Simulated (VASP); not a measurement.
# BiSb (Pm-3m) in VASP: notebook

Runs on BiSb. Level: PBEsol. Tasks: single point.

Everything below comes from runs of VASP 6.6.1. Logs are shortened: lines on timing, memory, paths and dates and some standing lists are left out, and cuts for length are marked.

**1. The cell of the first run**

The structure is cubic, space group Pm-3m (No. 221). The conventional cell has a = 3.873 Å, b = 3.873 Å, c = 3.873 Å, α = 90.00°, β = 90.00°, γ = 90.00°. Bi (site symmetry m-3m) has 8 Sb at 3.35 Å and 6 Bi at 3.87 Å within 4.4 Å. Sb (site symmetry m-3m) has 8 Bi at 3.35 Å and 6 Sb at 3.87 Å within 4.4 Å.

**2. Single point, PBEsol**

File INCAR:

```
SYSTEM = BiSb
ALGO = Normal
EDIFF = 1E-6
ENCUT = 500
GGA = PS
GGA_COMPAT = .False.
ISIF = 2
ISMEAR = 0
LASPH = .True.
LCHARG = .False.
LREAL = .False.
LWAVE = .False.
NBANDS = 17
NELM = 120
PREC = Accurate
SIGMA = 0.05
```

File KPOINTS:

```
k-points
0
Gamma
  4 4 4
  0 0 0
```

File POSCAR:

```
BiSb
1.0
    3.8729566051      0.0000000000      0.0000000000
    0.0000000000      3.8729566051      0.0000000000
    0.0000000000      0.0000000000      3.8729566051
Bi Sb
1 1
Direct
    0.0000000000      0.0000000000      0.0000000000
    0.5000000000      0.5000000000      0.5000000000
```

Potentials or basis: VASP PAW PBE potentials, release 64 (Bi_d, Sb).

Launch:

```
$ cat potpaw_PBE.64/Bi_d/POTCAR potpaw_PBE.64/Sb/POTCAR > POTCAR
$ mpirun -np 1 vasp_std > vasp.out
```

OUTCAR:

```text
SYSTEM = BiSb
   EDIFF = 1E-6
   ENCUT = 500
   GGA = PS
   ISIF = 2
   ISMEAR = 0
   LASPH = .True.
   LREAL = .False.
   NELM = 120
   PREC = Accurate

 ion  position               nearest neighbor table
   1  0.000  0.000  0.000-   2 3.35   2 3.35   2 3.35   2 3.35   2 3.35   2 3.35   2 3.35   2 3.35

   2  0.500  0.500  0.500-   1 3.35   1 3.35   1 3.35   1 3.35   1 3.35   1 3.35   1 3.35   1 3.35

  LATTYP: Found a simple cubic cell.
 ALAT       =     3.8729566051

  Lattice vectors:

 A1 = (   3.8729566051,   0.0000000000,   0.0000000000)
 A2 = (   0.0000000000,   3.8729566051,   0.0000000000)
 A3 = (   0.0000000000,   0.0000000000,   3.8729566051)

Analysis of symmetry for initial positions (statically):
=====================================================================
 Subroutine PRICEL returns:
 Original cell was already a primitive cell.

 Routine SETGRP: Setting up the symmetry group for a
 simple cubic supercell.

 Subroutine GETGRP returns: Found 48 space group operations
 (whereof 48 operations were pure point group operations)
 out of a pool of 48 trial point group operations.

The static configuration has the point symmetry O_h .

Analysis of symmetry for dynamics (positions and initial velocities):
=====================================================================
 Subroutine PRICEL returns:
 Original cell was already a primitive cell.

 Routine SETGRP: Setting up the symmetry group for a
 simple cubic supercell.

 Subroutine GETGRP returns: Found 48 space group operations
 (whereof 48 operations were pure point group operations)
 out of a pool of 48 trial point group operations.

The dynamic configuration has the point symmetry O_h .

 Subroutine INISYM returns: Found 48 space group operations
 (whereof 48 operations are pure point group operations),
 and found     1 'primitive' translations

----------------------------------------------------------------------------------------

                                     Primitive cell

  volume of cell :      58.0935

  direct lattice vectors                    reciprocal lattice vectors
     3.872956605  0.000000000  0.000000000     0.258200672  0.000000000  0.000000000
     0.000000000  3.872956605  0.000000000     0.000000000  0.258200672  0.000000000
     0.000000000  0.000000000  3.872956605     0.000000000  0.000000000  0.258200672

  length of vectors
     3.872956605  3.872956605  3.872956605     0.258200672  0.258200672  0.258200672

  position of ions in fractional coordinates (direct lattice)
     0.000000000  0.000000000  0.000000000
     0.500000000  0.500000000  0.500000000

  ion indices of the primitive-cell ions
   primitive index   ion index
                 1           1
                 2           2

----------------------------------------------------------------------------------------

 KPOINTS: k-points

Automatic generation of k-mesh.
 Grid dimensions read from file:
 generate k-points for:    4    4    4

 Generating k-lattice:

  Cartesian coordinates                     Fractional coordinates (reciprocal lattice)
     0.064550168  0.000000000  0.000000000     0.250000000  0.000000000  0.000000000
     0.000000000  0.064550168  0.000000000     0.000000000  0.250000000  0.000000000
     0.000000000  0.000000000  0.064550168     0.000000000  0.000000000  0.250000000

  Length of vectors
     0.064550168  0.064550168  0.064550168

  Shift w.r.t. Gamma in fractional coordinates (k-lattice)
     0.000000000  0.000000000  0.000000000

 Subroutine IBZKPT returns following result:
 ===========================================

 Found     10 irreducible k-points:

 Following reciprocal coordinates:
            Coordinates               Weight
  0.000000  0.000000  0.000000      1.000000
  0.250000  0.000000  0.000000      6.000000
  0.500000  0.000000  0.000000      3.000000
  0.250000  0.250000  0.000000     12.000000
  0.500000  0.250000  0.000000     12.000000
  0.500000  0.500000  0.000000      3.000000
  0.250000  0.250000  0.250000      8.000000
  0.500000  0.250000  0.250000     12.000000
  0.500000  0.500000  0.250000      6.000000
  0.500000  0.500000  0.500000      1.000000
   k-points           NKPTS =     10   k-points in BZ     NKDIM =     10   number of bands    NBANDS=     17
   number of dos      NEDOS =    301   number of ions     NIONS =      2
   total plane-waves  NPLWV =  21952
   dimension x,y,z NGX =    28 NGY =   28 NGZ =   28
   dimension x,y,z NGXF=    56 NGYF=   56 NGZF=   56
   ions per type =               1   1
   NGX,Y,Z   is equivalent  to a cutoff of  12.02, 12.02, 12.02 a.u.
   NGXF,Y,Z  is equivalent  to a cutoff of  24.04, 24.04, 24.04 a.u.
 SYSTEM =  BiSb
   PREC   = accura    normal or accurate (medium, high low for compatibility)
   ISTART =      0    job   : 0-new  1-cont  2-samecut
   ICHARG =      2    charge: 1-file 2-atom 10-const
   ISPIN  =      1    spin polarized calculation?
   LNONCOLLINEAR =      F non collinear calculations
   LSORBIT =      F    spin-orbit coupling
   LASPH  =      T    aspherical Exc in radial PAW
   ENCUT  =  500.0 eV  36.75 Ry    6.06 a.u.   7.06  7.06  7.06*2*pi/ulx,y,z
   NELM   =    120;   NELMIN=  2; NELMDL= -5     # of ELM steps
   EDIFF  = 0.1E-05   stopping-criterion for ELM
   LREAL  =      F    real-space projection
   EDIFFG = 0.1E-04   stopping-criterion for IOM
   NSW    =      0    number of steps for IOM
   IBRION =     -1    ionic relax: 0-MD 1-quasi-New 2-CG
   NFREE  =      0    steps in history (QN), initial steepest desc. (CG)
   ISIF   =      2    stress and relaxation
   ISYM   =      2    0-nonsym 1-usesym 2-fastsym
   POTIM  = 0.5000    time-step for ionic-motion
   TEBEG  =    0.0;   TEEND  =   0.0 temperature during run
   PSTRESS=    0.0 pullay stress
   NELECT =      20.0000    total number of electrons
   NUPDOWN=      -1.0000    fix difference up-down
   EMIN   =  10.00;   EMAX   =-10.00  energy-range for DOS
   EFERMI =   0.00;   METHOD = LEGACY
   ISMEAR =     0;   SIGMA  =   0.05  broadening in eV -4-tet -1-fermi 0-gaus
   EFERMI_NEDOS =   21; number of points for ismear=-14 and -15
   IALGO  =     38    algorithm
   IMIX   =      4    mixing-type and parameters
     AMIX     =   0.40;   BMIX     =  1.00
     AMIX_MAG =   1.60;   BMIX_MAG =  1.00
  volume/ion in A,a.u.               =      29.05       196.02
  Fermi-wavevector in a.u.,A,eV,Ry     =   1.147384  2.168242 17.911941  1.316491
  Thomas-Fermi vector in A             =   2.284064
   LORBIT       =      0    0 simple, 1 ext, 2 COOP (PROOUT), +10 PAW based schemes
   GGA     = PS    functional components
   LHFCALC =     F    Hartree Fock is set to
   AEXX    =    0.0000 exact exchange contribution
   IVDW    =     0    specifies the selected vdW correction
   LEPSILON=     F    determine dielectric tensor
   LRPA    =     F    only Hartree local field effects (RPA)
 non-spin polarized calculation
 Gauss-broadening in eV      SIGMA  =   0.05
  energy-cutoff  :      500.00
  volume of cell :       58.09
 maximum number of plane-waves:      1498
   NGX = 15   NGY = 15   NGZ = 15

 number of electron      19.9999994 magnetization

 Free energy of the ion-electron system (eV)
  ---------------------------------------------------
  ext. energy  EPLUGINS =         0.00000000
  ---------------------------------------------------
  free energy    TOTEN  =        -8.70849902 eV

  energy without entropy =       -8.70849902  energy(sigma->0) =       -8.70849902

 E-fermi :   7.6159     XC(G=0): -10.3859

 val. band max:        7.4284938237   @ k =   0.2500   0.2500   0.0000
 cond. band min:       7.7942195249   @ k =   0.5000   0.0000   0.0000
 fundamental gap:      0.3657257012
 Fermi energy:         7.6159319092

 k-point     1 :       0.0000    0.0000    0.0000
  band No.  band energies     occupation
      1     -14.9982      2.00000
      2     -14.9982      2.00000
      3     -14.9436      2.00000
      4     -14.9436      2.00000
      5     -14.9436      2.00000
      6      -5.2900      2.00000
[... 9 lines left out ...]
     16      18.7234      0.00000
     17      19.0163      0.00000

 k-point     2 :       0.2500    0.0000    0.0000
  band No.  band energies     occupation
      1     -14.9972      2.00000
      2     -14.9725      2.00000
      3     -14.9521      2.00000
      4     -14.9521      2.00000
      5     -14.9432      2.00000
      6      -4.7132      2.00000
[... 9 lines left out ...]
     16      16.0329      0.00000
     17      18.1927      0.00000

 k-point     3 :       0.5000    0.0000    0.0000
  band No.  band energies     occupation
      1     -14.9963      2.00000
      2     -14.9604      2.00000
      3     -14.9604      2.00000
      4     -14.9467      2.00000
      5     -14.9427      2.00000
      6      -3.5595      2.00000
[... 9 lines left out ...]
     16      19.6196      0.00000
     17      19.6320      0.00000

 k-point     4 :       0.2500    0.2500    0.0000
  band No.  band energies     occupation
      1     -14.9841      2.00000
      2     -14.9619      2.00000
      3     -14.9586      2.00000
      4     -14.9516      2.00000
      5     -14.9505      2.00000
      6      -4.1629      2.00000
[... 9 lines left out ...]
     16      15.5473      0.00000
     17      16.1797      0.00000

 k-point     5 :       0.5000    0.2500    0.0000
  band No.  band energies     occupation
      1     -14.9800      2.00000
      2     -14.9717      2.00000
      3     -14.9589      2.00000
      4     -14.9501      2.00000
      5     -14.9357      2.00000
      6      -3.1460      2.00000
[... 9 lines left out ...]
     16      16.6739      0.00000
     17      16.8849      0.00000

 k-point     6 :       0.5000    0.5000    0.0000
  band No.  band energies     occupation
      1     -14.9829      2.00000
      2     -14.9705      2.00000
      3     -14.9574      2.00000
      4     -14.9574      2.00000
      5     -14.9176      2.00000
      6      -2.5868      2.00000
[... 9 lines left out ...]
     16      15.2532      0.00000
     17      15.2532      0.00000

 k-point     7 :       0.2500    0.2500    0.2500
  band No.  band energies     occupation
      1     -14.9615      2.00000
      2     -14.9600      2.00000
      3     -14.9600      2.00000
      4     -14.9575      2.00000
      5     -14.9575      2.00000
      6      -3.6468      2.00000
[... 9 lines left out ...]
     16      16.0893      0.00000
     17      18.2665      0.00000

 k-point     8 :       0.5000    0.2500    0.2500
  band No.  band energies     occupation
      1     -14.9703      2.00000
      2     -14.9691      2.00000
      3     -14.9589      2.00000
      4     -14.9569      2.00000
      5     -14.9313      2.00000
      6      -2.7690      2.00000
[... 9 lines left out ...]
     16      17.1325      0.00000
     17      18.0652      0.00000

 k-point     9 :       0.5000    0.5000    0.2500
  band No.  band energies     occupation
      1     -14.9804      2.00000
      2     -14.9676      2.00000
      3     -14.9676      2.00000
      4     -14.9436      2.00000
      5     -14.9171      2.00000
      6      -2.2787      2.00000
[... 9 lines left out ...]
     16      18.8670      0.00000
     17      18.8670      0.00000

 k-point    10 :       0.5000    0.5000    0.5000
  band No.  band energies     occupation
      1     -14.9779      2.00000
      2     -14.9779      2.00000
      3     -14.9779      2.00000
      4     -14.9166      2.00000
      5     -14.9166      2.00000
      6      -1.9009      2.00000
[... 9 lines left out ...]
     16      22.6670      0.00000
     17      23.2263      0.00000

------------------------ aborting loop because EDIFF is reached ----------------------------------------

  FORCE on cell =-STRESS in cart. coord.  units (eV):
  Direction    XX          YY          ZZ          XY          YZ          ZX
  --------------------------------------------------------------------------------------
  -------------------------------------------------------------------------------------
  Total       -0.7479739     -0.7479739     -0.7479739      0.0000000     -0.0000000      0.0000000
  in kB      -20.6285695    -20.6285695    -20.6285695      0.0000000     -0.0000000      0.0000000
  external PRESSURE =     -20.6285695 kB  Pullay stress =       0.0000000 kB

 VOLUME and BASIS-vectors are now :
 -----------------------------------------------------------------------------
  energy-cutoff  :      500.00
  volume of cell :       58.09
      direct lattice vectors                 reciprocal lattice vectors
     3.872956605  0.000000000  0.000000000     0.258200672  0.000000000  0.000000000
     0.000000000  3.872956605  0.000000000     0.000000000  0.258200672  0.000000000
     0.000000000  0.000000000  3.872956605     0.000000000  0.000000000  0.258200672

 POSITION                                       TOTAL-FORCE (eV/Angst)
 -----------------------------------------------------------------------------------
      0.00000      0.00000      0.00000         0.000000      0.000000      0.000000
      1.93648      1.93648      1.93648         0.000000      0.000000      0.000000
 -----------------------------------------------------------------------------------
    total drift:                               -0.000000      0.000000     -0.000000

  FREE ENERGIE OF THE ION-ELECTRON SYSTEM (eV)
  ---------------------------------------------------
  free  energy   TOTEN  =        -8.7084990239 eV

  energy  without entropy=       -8.7084990157  energy(sigma->0) =       -8.70849902
```

Run time: 5 s. Hardware: 1 thread of Intel Xeon Platinum 8559C (Emerald Rapids), shared host; peak memory 0.15 GiB.

Results:

* Free energy: -8.7085 eV
* Pressure: -2.1 GPa
* Band gap on the k mesh: zero (bands 10 and 11 overlap by 3.87 eV)

Caveat: the k points lie up to 0.41 Å⁻¹ apart, too coarse for converged energies and pressures of a metal; the PAW data sets were made with another functional, which shifts forces and pressure a little; spin-orbit coupling is left out, which moves the levels of the heavy elements.

(Part 1 of 2 ends here.)
